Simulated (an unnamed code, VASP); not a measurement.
# InGaAs2 in two plane-wave programs

Wanted: the spread between two codes on one cell, functional and k mesh. The cell is generated by rule, not measured, and may not be a known phase. The cell is taken from a series of runs on this material, whose earlier steps may have relaxed, scaled, displaced or heated it; both programs get it as it stands.

Program: the unnamed code. Level of theory: plane waves, with VASP 6.6.1 beside it; HSE06. Results are calculated unless marked as measured.

The structure was built from a prototype and need not be the compound's stable phase.

## (1) The starting structure

Symmetry: P-4m2, No. 115, tetragonal system. Conventional cell: a = 4.108 Å, b = 4.108 Å, c = 11.676 Å, α = 90.00°, β = 90.00°, γ = 90.00°. In has 4 As at 2.58 to 2.59 Å nearest. Nearest to As lie 4 In at 2.58 Å. As has 2 Ga at 2.45 Å and 2 In at 2.59 Å nearest. Nearest to As lie 4 Ga at 2.46 Å. Ga has 4 As at 2.45 to 2.46 Å nearest. It derives from InAs. Farther neighbours are not listed.

Structure file:

```
In As Ga
1.0
     4.10826    0.00000    0.00000
     0.00000    4.10800    0.00000
     0.00000    0.00000   11.67555
In As Ga
2 4 2
Direct
  0.00000 0.00000 0.06577
  0.50000 0.50000 0.33373
  0.50000 0.00000 0.19974
  0.00000 0.50000 0.46878
  0.50000 0.00000 0.69975
  0.00000 0.50000 0.93072
  0.00000 0.00000 0.58369
  0.50000 0.50000 0.81581
```

## (2) VASP: single point, HSE06

A single point takes one fixed geometry, so differences don't come from the geometry; what else differs is listed under the comparison.

Lines of VASP's logs that name or quote its potential files are left out.

The run reads the wave functions of an earlier VASP run, which isn't shown here.

Input file INCAR:

```
SYSTEM = InGaAs2
PREC = Accurate
ENCUT = 400
EDIFF = 1E-06
NELM = 100
ISMEAR = -1
SIGMA = 0.03
LREAL = .FALSE.
ALGO = Normal
LHFCALC = .TRUE.
AEXX = 0.25
GGA = PE
HFSCREEN = 0.208
LASPH = .TRUE.
NBANDS = 44
PRECFOCK = Fast
LORBIT = 11
LWAVE = .FALSE.
LCHARG = .FALSE.
KPAR = 4
NCORE = 4
ISIF = 2
```

Input file POSCAR:

```
InGaAs2
1.0
    4.1082578285      0.0000000000      0.0000000000
    0.0000000000      4.1079980128      0.0000000000
    0.0000000000      0.0000000000     11.6755472530
In As Ga
2 4 2
Direct
    0.0000000000      0.0000000000      0.0657742334
    0.5000000000      0.5000000000      0.3337288769
    0.5000000000      0.0000000000      0.1997424418
    0.0000000000      0.5000000000      0.4687799813
    0.5000000000      0.0000000000      0.6997539084
    0.0000000000      0.5000000000      0.9307231993
    0.0000000000      0.0000000000      0.5836899621
    0.5000000000      0.5000000000      0.8158145863
```

Input file KPOINTS:

```
Automatic mesh
0
Gamma
4 4 2
0 0 0
```

Potentials, in the order of the species: In_d, As and Ga_d (PBE family, release 64).

Launch:

```console
$ mpirun -np 16 vasp_std
```

Numbers of over 12 decimals in the logs are rounded to 6 here.

The program printed:

```text
[banner, memory and clock lines left out]
running   16 mpi-ranks, on    1 nodes
 distrk:  each k-point on    4 cores,    4 groups
 distr:  one band on    4 cores,    1 groups

 POSCAR found type information on POSCAR InAsGa
 POSCAR found :  3 types and       8 ions
 LDA part: xc-table for (Slater+PW92), standard interpolation
 found WAVECAR, reading the header
 POSCAR, INCAR and KPOINTS ok, starting setup
 FFT: planning ... GRIDC
 FFT: planning ... GRID_SOFT
 FFT: planning ... GRID
 reading WAVECAR
 the WAVECAR file was read successfully
 initial charge from wavefunction
 entering main loop
       N       E                     dE             d eps       ncg     rms          rms(c)
DAV:   1    -0.377408734215E+02   -0.37741E+02   -0.27249E+00  2464   0.187E+01    0.645E+00
DAV:   2    -0.377686623510E+02   -0.27789E-01   -0.32532E-01  1860   0.443E+00    0.513E+00
DAV:   3    -0.377646092975E+02    0.40531E-02   -0.30371E-02  2344   0.140E+00    0.387E+00
DAV:   4    -0.377627469998E+02    0.18623E-02   -0.28391E-03  1852   0.423E-01    0.240E+00
DAV:   5    -0.377621445316E+02    0.60247E-03   -0.59903E-04  1928   0.152E-01    0.149E+00
DAV:   6    -0.377619752213E+02    0.16931E-03   -0.15025E-04  1932   0.729E-02    0.916E-01
DAV:   7    -0.377619198512E+02    0.55370E-04   -0.29798E-05  1804   0.354E-02    0.555E-01
DAV:   8    -0.377619017429E+02    0.18108E-04   -0.82091E-06  1584   0.176E-02    0.337E-01
DAV:   9    -0.377618966292E+02    0.51136E-05   -0.32440E-06  1456   0.103E-02    0.203E-01
DAV:  10    -0.377618956866E+02    0.94262E-06   -0.11175E-06  1056   0.630E-03
   1 F= -.37761896E+02 E0= -.37761896E+02  d E =-.140421E-07
```

Parts of OUTCAR (step 2):

```text
ion  position               nearest neighbor table
   1  0.000  0.000  0.066-   3 2.58   3 2.58   6 2.59   6 2.59
   2  0.500  0.500  0.334-   3 2.58   3 2.58   4 2.59   4 2.59
   3  0.500  0.000  0.200-   1 2.58   1 2.58   2 2.58   2 2.58
   4  0.000  0.500  0.469-   7 2.45   7 2.45   2 2.59   2 2.59
   5  0.500  0.000  0.700-   8 2.46   8 2.46   7 2.46   7 2.46
   6  0.000  0.500  0.931-   8 2.45   8 2.45   1 2.59   1 2.59
   7  0.000  0.000  0.584-   4 2.45   4 2.45   5 2.46   5 2.46
   8  0.500  0.500  0.816-   6 2.45   6 2.45   5 2.46   5 2.46

  LATTYP: Found a simple orthorhombic cell.
 ALAT       =     4.1079980128
 B/A-ratio  =     1.0000632463
 C/A-ratio  =     2.8421501706

 Subroutine GETGRP returns: Found  4 space group operations
 (whereof  4 operations were pure point group operations)

The static configuration has the point symmetry C_2v.

 Found     18 irreducible k-points:

   k-points           NKPTS =     18   k-points in BZ     NKDIM =     32   number of bands    NBANDS=     44

   dimension x,y,z NGX =    28 NGY =   28 NGZ =   80
   dimension x,y,z NGXF=    56 NGYF=   56 NGZF=  160

   ENCUT  =  400.0 eV  29.40 Ry    5.42 a.u.   6.70  6.70 19.04*2*pi/ulx,y,z

   NELECT =      72.0000    total number of electrons

 k-points in reciprocal lattice and weights: Automatic mesh
   0.00000000  0.00000000  0.00000000       0.031
   0.25000000  0.00000000  0.00000000       0.062
   0.50000000  0.00000000  0.00000000       0.031
   0.00000000  0.25000000  0.00000000       0.062
   0.25000000  0.25000000  0.00000000       0.125
   0.50000000  0.25000000  0.00000000       0.062
   0.00000000  0.50000000  0.00000000       0.031
   0.25000000  0.50000000  0.00000000       0.062
   0.50000000  0.50000000  0.00000000       0.031
[...]
0.25000000  0.50000000  0.50000000       0.062
   0.50000000  0.50000000  0.50000000       0.031

  exchange ACFDT corr.  =         0.00000000  see jH, gK, PRB 81, 115126

 average (electrostatic) potential at core
       1 -90.4784       2 -90.4785       3 -45.9066       4 -46.0110       5 -46.1116
       6 -46.0108       7 -58.9705       8 -58.9704

 E-fermi :   4.5605

 k-point     1 :       0.0000    0.0000    0.0000
  band No.  band energies     occupation
    ...
     32       2.4589      2.00000
     33       2.4595      2.00000
     34       3.9818      2.00000
     35       4.0797      2.00000
     36       4.0801      2.00000
     37       5.0199      0.00000
     38       6.0021      0.00000
     39       6.1789      0.00000
     40       6.9715      0.00000
     41       7.1006      0.00000
    ...

 k-point     2 :       0.2500    0.0000    0.0000
  band No.  band energies     occupation
    ...
     32       2.3102      2.00000
     33       2.4806      2.00000
     34       2.7295      2.00000
     35       2.7857      2.00000
     36       3.8141      2.00000
     37       6.4642      0.00000
     38       6.7278      0.00000
     39       7.0503      0.00000
     40       7.2984      0.00000
     41       8.6377      0.00000
    ...

 k-point     3 :       0.5000    0.0000    0.0000
  band No.  band energies     occupation
    ...
     32       2.4511      2.00000
     33       2.8653      2.00000
     34       2.8812      2.00000
     35       3.1566      2.00000
     36       3.2087      2.00000
     37       5.6764      0.00000
     38       5.7012      0.00000
     39       7.5352      0.00000
     40       7.5576      0.00000
     41       9.3956      0.00000
    ...

  Total        3.3985669      3.4085680      2.6557202      0.0000000      0.0000000      0.0000000
  in kB       27.6338405     27.7151591     21.5937334      0.0000000      0.0000000      0.0000000
  external PRESSURE =      25.6475777 kB  Pullay stress =       0.0000000 kB

  energy-cutoff  :      400.00
  volume of cell :      197.04
      direct lattice vectors                 reciprocal lattice vectors
     4.108257829  0.000000000  0.000000000     0.243412181  0.000000000  0.000000000
     0.000000000  4.107998013  0.000000000     0.000000000  0.243427576  0.000000000
     0.000000000  0.000000000 11.675547253     0.000000000  0.000000000  0.085649090

 POSITION                                       TOTAL-FORCE (eV/Angst)
 -----------------------------------------------------------------------------------
      0.00000      0.00000      0.76795         0.000000      0.000000      0.000096
      2.05413      2.05400      3.89647         0.000000      0.000000      0.000517
      2.05413      0.00000      2.33210         0.000000      0.000000      0.000583
      0.00000      2.05400      5.47326         0.000000      0.000000     -0.005481
      2.05413      0.00000      8.17001         0.000000      0.000000     -0.000812
      0.00000      2.05400     10.86670         0.000000      0.000000      0.004114
      0.00000      0.00000      6.81490         0.000000      0.000000      0.005144
      2.05413      2.05400      9.52508         0.000000      0.000000     -0.004161
 -----------------------------------------------------------------------------------
    total drift:                               -0.000025     -0.000020      0.000541

  FREE ENERGIE OF THE ION-ELECTRON SYSTEM (eV)
  ---------------------------------------------------
  free  energy   TOTEN  =       -37.7618956866 eV

  energy  without entropy=      -37.7618956726  energy(sigma->0) =      -37.76189568

 total charge
# of ion       s       p       d       tot
------------------------------------------
    1        0.859   0.797   9.910  11.566
    2        0.859   0.797   9.910  11.566
    3        1.220   1.660   0.024   2.904
    4        1.219   1.651   0.027   2.897
    5        1.218   1.639   0.031   2.888
    6        1.219   1.651   0.027   2.897
    7        0.835   0.784  10.010  11.629
    8        0.835   0.784  10.010  11.629
--------------------------------------------------
tot          8.263   9.762  39.950  57.975

[... 3 further parts left out ...]
```

The k-mesh is coarse for exact exchange; levels may shift by about 0.1 eV on a finer one.

(Continued in part 2 of 2.)

[Lines on the potential files, build, host, timing and source positions are cut from VASP's logs without a mark.]

[Logs are printed without paths, hosts, clocks, repeated set-up lines and the standing remarks that a program may print on its own settings, such as how far it seeks lower states.]

[Hosts, paths, dates, database ids (printed as entryN), source tags and the programs' standing remarks are cut or masked in the printed files.]

[VASP runs that did not converge can be left out without a line of their own.]
